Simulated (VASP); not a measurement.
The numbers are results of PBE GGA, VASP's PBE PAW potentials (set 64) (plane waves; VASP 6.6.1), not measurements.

VASP ran on this input.

**KPOINTS**
```
K-points
0
G
 1 1 1
0 0 0
```

### POSCAR
```
MgC62
1
    7.1465551589     0.0000000000     0.0000000000
    0.0000000000     7.1465551589     0.0000000000
    0.0000000000     0.0000000000     7.1465551589
C Mg
62 1
Direct
  0.4986978785   0.9989778191   0.9986233756
  0.6236975276   0.1269217167   0.1265323321
  0.7484922675   0.2518761102   0.0009587707
  0.8739595566   0.3774635157   0.1260853866
  0.7484323973   0.0012878330   0.2515393939
  0.8738849545   0.1264227443   0.3771601736
  0.9990161970   0.0009013726   0.0006714570
  0.1230065996   0.1267489503   0.1264858270
  0.2469582848   0.2491705435   0.9991123655
  0.3746045592   0.3758264458   0.1252688963
  0.4996055733   0.5006485223   0.9997160881
  0.6249697168   0.6272056863   0.1239608041
  0.7500701166   0.7531608551   0.9988435554
  0.8739261274   0.8774895326   0.1263109079
  0.2469894765   0.9994193296   0.2488962700
  0.3746984568   0.1256000010   0.3755432686
  0.4866703348   0.2361627807   0.2358077021
  0.7619994161   0.5137490579   0.2359208474
  0.8751157884   0.6264313925   0.3756441948
  0.4996637718   0.0000251428   0.5003661453
  0.6250854230   0.1242309525   0.6269774408
  0.7619351342   0.2362931003   0.5134350800
  0.8751007944   0.3759303356   0.6261569369
  0.7501842391   0.9991008103   0.7528182267
  0.8740298421   0.1266019883   0.8771996957
  0.0003361758   0.5003211889   0.9987949767
  0.1233801847   0.6270295392   0.1238785428
  0.2496821408   0.7500890578   0.9989055449
  0.3734372814   0.8775120551   0.1232988153
  0.9982464933   0.2519558773   0.2516944126
  0.1238876483   0.3762616455   0.3760028111
  0.2483059381   0.5006849024   0.2500114877
  0.3614112760   0.6403799792   0.3627607414
  0.4984364551   0.7524649124   0.2493351070
  0.6238792922   0.8768331871   0.3757980567
  0.0003222906   0.9991484187   0.4999700587
  0.1234469743   0.1242047911   0.6267479191
  0.2484775367   0.2502962576   0.5003786313
  0.3616082287   0.3631037450   0.6400661144
  0.6368141038   0.6404859765   0.6401542712
  0.7488974363   0.7511446735   0.5004830530
  0.8766037428   0.8772095015   0.6272672217
  0.2497237471   0.9991494988   0.7497892219
  0.3734699824   0.1236069409   0.8772209367
  0.4985671098   0.2496025252   0.7521773696
  0.6239221063   0.3761352188   0.8765437808
  0.7488802873   0.5008408731   0.7508392683
  0.8765471983   0.6275882305   0.8769665974
  0.0002657582   0.7524925543   0.2494401322
  0.1232676569   0.8775750208   0.3761945403
  0.9993864616   0.5003773685   0.5001010916
  0.1251412097   0.6246855861   0.6244361857
  0.2494829273   0.7502964423   0.4990346135
  0.3751608735   0.8753865538   0.6245208756
  0.0003632721   0.2497416701   0.7521855089
  0.1233378005   0.3765078829   0.8772483562
  0.2496727979   0.4993168705   0.7498993908
  0.3751553865   0.6248524616   0.8750962042
  0.4998804121   0.7497858655   0.7494518535
  0.6248644532   0.8777312848   0.8774260274
  0.0005955903   0.7499431630   0.7496966985
  0.1247415762   0.8756710114   0.8754433933
  0.5616877598   0.4384957295   0.4379060459
```

### INCAR
```
SYSTEM=MgC62
PREC=Normal; ENCUT=400; LREAL=Auto
LASPH=T; ISYM=0; NELECT=249.0
EDIFF=1E-6; NELM=100; NELMIN=4
ALGO=Fast
ISMEAR=0; SIGMA=0.05
GGA=PE
ISPIN=2; MAGMOM=63*0.0476; NUPDOWN=3
LWAVE=T; LCHARG=F; LORBIT=11
LHYPERFINE=T
```

POTCAR, in this order: C Mg (PBE.64 set). Program: vasp_gam. Read from the step before: WAVECAR.

What VASP printed:

**OUTCAR**
```
 ion  position               nearest neighbor table
   1  0.499  0.999  0.999-  60 1.52  44 1.53  29 1.53   2 1.57
   2  0.624  0.127  0.127-  17 1.48   3 1.55   5 1.55   1 1.57
   3  0.748  0.252  0.001-  46 1.54  25 1.55   2 1.55   4 1.55
   4  0.874  0.377  0.126-  18 1.48  30 1.55   3 1.55  26 1.55
   5  0.748  0.001  0.252-  35 1.54  14 1.55   2 1.55   6 1.55
   6  0.874  0.126  0.377-  22 1.48  30 1.55   5 1.55  36 1.55
   7  0.999  0.001  0.001-  14 1.54  25 1.54   8 1.55  62 1.55
   8  0.123  0.127  0.126-  15 1.54   9 1.54  30 1.55   7 1.55
   9  0.247  0.249  0.999-  56 1.54   8 1.54  44 1.54  10 1.57
  10  0.375  0.376  0.125-  17 1.50  11 1.55  32 1.55   9 1.57  63 2.64
  11  0.500  0.501  1.000-  46 1.53  58 1.54  10 1.55  12 1.55
  12  0.625  0.627  0.124-  18 1.50  13 1.55  11 1.55  34 1.56  63 2.66
  13  0.750  0.753  0.999-  60 1.53  48 1.54  14 1.55  12 1.55
  14  0.874  0.877  0.126-   7 1.54  49 1.55   5 1.55  13 1.55
  15  0.247  0.999  0.249-  50 1.54   8 1.54  29 1.54  16 1.57
  16  0.375  0.126  0.376-  17 1.50  20 1.55  38 1.55  15 1.57  63 2.64
  17  0.487  0.236  0.236-   2 1.48  10 1.50  16 1.50  63 2.11
  18  0.762  0.514  0.236-   4 1.48  12 1.50  19 1.52  63 2.10
  19  0.875  0.626  0.376-  18 1.52  51 1.55  41 1.55  49 1.56  63 2.65
  20  0.500  0.000  0.500-  35 1.53  54 1.54  16 1.55  21 1.55
  21  0.625  0.124  0.627-  22 1.50  24 1.55  20 1.55  45 1.56  63 2.66
  22  0.762  0.236  0.513-   6 1.48  21 1.50  23 1.52  63 2.10
  23  0.875  0.376  0.626-  22 1.52  51 1.55  47 1.55  55 1.56  63 2.65
  24  0.750  0.999  0.753-  60 1.53  42 1.54  25 1.55  21 1.55
...
```

**OSZICAR**
```
       N       E                     dE             d eps       ncg     rms          rms(c)
DAV:   1    -0.562496022976E+03   -0.56250E+03   -0.64839E-07   496   0.190E-03    0.651E-04
RMM:   2    -0.562496022971E+03    0.53296E-08   -0.13196E-07   378   0.958E-04    0.414E-04
RMM:   3    -0.562496022969E+03    0.15734E-08   -0.23438E-09   153   0.402E-04    0.207E-04
RMM:   4    -0.562496022969E+03    0.66939E-09   -0.94745E-10   115   0.430E-04
   1 F= -.56249602E+03 E0= -.56249520E+03  d E =-.164394E-02  mag=     3.0000
```

### OUTCAR
```
------------------------ aborting loop because EDIFF is reached ----------------------------------------
  FORCE on cell =-STRESS in cart. coord.  units (eV):
  Direction    XX          YY          ZZ          XY          YZ          ZX
  --------------------------------------------------------------------------------------
  Total       -6.1961952     -0.3182111     -0.2250924      0.4169659     -2.8274234      0.4609226
  in kB      -27.1985293     -1.3968048     -0.9880552      1.8302941    -12.4111259      2.0232445
  external PRESSURE =      -9.8611297 kB  Pullay stress =       0.0000000 kB
  volume of cell :      365.00
      direct lattice vectors                 reciprocal lattice vectors
     7.146555159  0.000000000  0.000000000     0.139927556  0.000000000  0.000000000
     0.000000000  7.146555159  0.000000000     0.000000000  0.139927556  0.000000000
     0.000000000  0.000000000  7.146555159     0.000000000  0.000000000  0.139927556
 POSITION                                       TOTAL-FORCE (eV/Angst)
 -----------------------------------------------------------------------------------
      3.56397      7.13925      7.13672         0.010609     -0.001285      0.007465
      4.45729      0.90705      0.90427         0.003915     -0.007571      0.008710
      5.34914      1.80005      0.00685         0.007465     -0.011010     -0.001982
      6.24580      2.69756      0.90108         0.005026     -0.002488      0.002456
      5.34871      0.00920      1.79764         0.007106      0.003981     -0.010896
      6.24527      0.90349      2.69540         0.011071     -0.002965     -0.002478
      7.13952      0.00644      0.00480        -0.006964      0.005237     -0.006989
      0.87907      0.90582      0.90394        -0.003529     -0.014251     -0.013178
      1.76490      1.78071      7.14021         0.007173     -0.011145      0.008480
      2.67713      2.68586      0.89524        -0.001288      0.002886      0.015535
      3.57046      3.57791      7.14453         0.014845     -0.009021     -0.013743
      4.46638      4.48236      0.88589         0.003580      0.001659      0.017367
      5.36042      5.38251      7.13829         0.011203     -0.010398      0.009633
      6.24556      6.27103      0.90269         0.011413      0.002388     -0.001556
      1.76512      7.14241      1.77875         0.004256      0.010752     -0.016348
      2.67780      0.89761      2.68384        -0.005331      0.005192      0.002306
      3.47802      1.68775      1.68521         0.024369     -0.003928     -0.001069
      5.44567      3.67154      1.68602         0.009150     -0.023889     -0.007388
      6.25406      4.47683      2.68456        -0.012706     -0.001778      0.008904
      3.57087      0.00018      3.57589         0.009519     -0.009825     -0.010291
      4.46721      0.88782      4.48073        -0.010629      0.013737     -0.012020
      5.44521      1.68868      3.66929         0.011201     -0.003917     -0.021090
      6.25396      2.68661      4.47487        -0.005450      0.011418     -0.003519
      5.36123      7.14013      5.38006         0.001362      0.018194     -0.001160
      6.24630      0.90477      6.26896         0.003065     -0.008175      0.000853
      0.00240      3.57557      7.13794        -0.010049     -0.012624      0.010778
      0.88174      4.48110      0.88530        -0.006828     -0.004006      0.015675
      1.78437      5.36055      7.13873        -0.004094      0.000678     -0.008534
      2.66879      6.27119      0.88116        -0.001173      0.005959      0.010022
      7.13402      1.80062      1.79875         0.007033     -0.005169     -0.011343
      0.88537      2.68897      2.68712         0.021407      0.008788      0.008274
      1.77453      3.57817      1.78672         0.016755     -0.002970     -0.010778
      2.58285      4.57651      2.59249        -0.005414      0.017014      0.016711
      3.56210      5.37753      1.78189         0.008688     -0.002173     -0.017227
      4.45859      6.26634      2.68566        -0.007071     -0.014581      0.010931
      0.00230      7.14047      3.57306        -0.011916      0.008737     -0.003344
      0.88222      0.88764      4.47909        -0.004028      0.004886     -0.009563
      1.77576      1.78876      3.57598        -0.003929      0.002764      0.001653
      2.58425      2.59494      4.57427        -0.003646      0.000360      0.007359
      4.55103      4.57727      4.57490        -0.008563      0.008447      0.017186
      5.35204      5.36810      3.57673         0.002796     -0.010076      0.009425
      6.26470      6.26903      4.48280        -0.002609      0.004991      0.001244
      1.78466      7.14048      5.35841        -0.010685      0.004970      0.007258
      2.66902      0.88336      6.26911        -0.008697      0.004992     -0.001835
      3.56304      1.78380      5.37548        -0.004681     -0.006694     -0.002074
      4.45889      2.68807      6.26427        -0.012177      0.004482     -0.016052
      5.35191      3.57929      5.36591         0.007310      0.006323     -0.007514
      6.26429      4.48509      6.26729         0.000628     -0.000115     -0.004829
      0.00190      5.37773      1.78264        -0.013915     -0.002570     -0.017095
      0.88094      6.27164      2.68850        -0.000951     -0.008320      0.006511
      7.14217      3.57597      3.57400         0.011728     -0.000560      0.002685
      0.89433      4.46435      4.46257         0.007599      0.020213      0.013847
      1.78294      5.36203      3.56638         0.014372     -0.004806     -0.015065
      2.68111      6.25600      4.46317        -0.021084      0.004743      0.019342
      0.00260      1.78479      5.37554        -0.024197     -0.010271     -0.003640
      0.88144      2.69073      6.26930        -0.002491      0.004102     -0.011756
      1.78430      3.56840      5.35920        -0.017023     -0.006254      0.016126
      2.68107      4.46554      6.25392        -0.013786      0.012508      0.002590
      3.57242      5.35839      5.35600         0.003852      0.004105      0.004397
      4.46563      6.27276      6.27057        -0.007818      0.003403     -0.002148
      0.00426      5.35951      5.35775        -0.005448      0.006060      0.001858
      0.89147      6.25803      6.25640        -0.014291      0.016708      0.006457
      4.01413      3.13373      3.12952         0.013964     -0.017844     -0.005534
 -----------------------------------------------------------------------------------
    total drift:                               -0.076067      0.019037      0.010971
  FREE ENERGIE OF THE ION-ELECTRON SYSTEM (eV)
  ---------------------------------------------------
  free  energy   TOTEN  =      -562.4960229686 eV

  energy  without entropy=     -562.4943790323  energy(sigma->0) =     -562.49520100

 total charge

# of ion       s       p       d       tot
------------------------------------------
    1        0.837   1.754   0.000   2.591
    2        0.828   1.759   0.000   2.587
    3        0.826   1.749   0.000   2.574
    4        0.827   1.762   0.000   2.589
    5        0.826   1.748   0.000   2.574
    6        0.827   1.762   0.000   2.589
    7        0.827   1.750   0.000   2.576
    8        0.826   1.753   0.000   2.580
    9        0.831   1.739   0.000   2.570
   10        0.828   1.746   0.000   2.573
   11        0.826   1.755   0.000   2.581
   12        0.827   1.753   0.000   2.580
   13        0.830   1.749   0.000   2.579
   14        0.826   1.753   0.000   2.579
   15        0.831   1.739   0.000   2.570
   16        0.828   1.746   0.000   2.573
   17        0.852   1.748   0.000   2.601
   18        0.847   1.757   0.000   2.604
   19        0.827   1.746   0.000   2.573
   20        0.826   1.755   0.000   2.581
   21        0.827   1.753   0.000   2.580
...
```
(Selected blocks of OUTCAR.)

At this cut-off the stress carries a Pulay error, which pulls relaxed volumes low. The cell is charged, with a uniform compensating background.  The supercell is sampled at Γ alone, which is coarse: total energies, pressure and levels can be off, energies of defects by several tenths of an eV.

The cell is a supercell with a defect, built from C (diamond): Mg_C-vac_C, charge +1. Its total moment is held at 3 μB (NUPDOWN=3), a high-spin state that need not be the ground state; the low-spin state has to be run for comparison.
